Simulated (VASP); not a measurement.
Calculation: PBEsol GGA, VASP's PBE PAW potentials (set 64) (plane waves; VASP).

VASP input:

**POSCAR**
```
KYO2
1
    1.7187472732     0.9923195936     6.1649830760
   -1.7187472732     0.9923195936     6.1649830760
    0.0000000000    -1.9846381975     6.1649830767
K Y O
1 1 2
Direct
  0.0000000000   0.0000000000   0.0000000000
  0.5000000000   0.5000000000   0.5000000000
  0.2285608167   0.2285608167   0.2285608167
  0.7714391833   0.7714391833   0.7714391833
```

INCAR:
```
SYSTEM = KYO2
PREC = Accurate; ENCUT = 520; LREAL = .FALSE.
LASPH = .TRUE.
EDIFF = 1E-6; NELM = 100; ALGO = Normal
LMAXMIX = 4
ISMEAR = 0; SIGMA = 0.05
GGA = PS
IBRION = 2; NSW = 60; ISIF = 3
EDIFFG = -0.02
LWAVE = .FALSE.; LCHARG = .FALSE.
```

**KPOINTS**
```
Automatic mesh
0
Gamma
7 7 7
0 0 0
```

POTCAR, in this order: K_sv Y_sv O (PBE.64 set). Program: vasp_std.

Question: Estimate the energy per atom (σ→0).

Answer: 
```
Item                           Result
---------------------  --------------
energy per atom (σ→0)  -7.428 eV/atom
```

OSZICAR:
```
...
       N       E                     dE             d eps       ncg     rms          rms(c)
DAV:   1    -0.297126128501E+02   -0.25177E-03   -0.40929E-02  1800   0.145E+00    0.976E-02
DAV:   2    -0.297125460224E+02    0.66828E-04   -0.96451E-04  2184   0.224E-01    0.727E-02
DAV:   3    -0.297124951073E+02    0.50915E-04   -0.74379E-05  2360   0.734E-02    0.244E-02
DAV:   4    -0.297124868143E+02    0.82930E-05   -0.45714E-05  2844   0.442E-02    0.244E-02
DAV:   5    -0.297124885128E+02   -0.16985E-05   -0.34111E-06  2016   0.148E-02    0.709E-03
DAV:   6    -0.297124889120E+02   -0.39912E-06   -0.24366E-06  1928   0.965E-03
   2 F= -.29712489E+02 E0= -.29712489E+02  d E =-.127916E-03
```

The structure comes from a computed database's KYO2 entry (R-3m); how it stands against other phases isn't given here. This run relaxes it. Symmetry was kept, so distortions that lower it aren't found. The start is the result of an earlier pass.
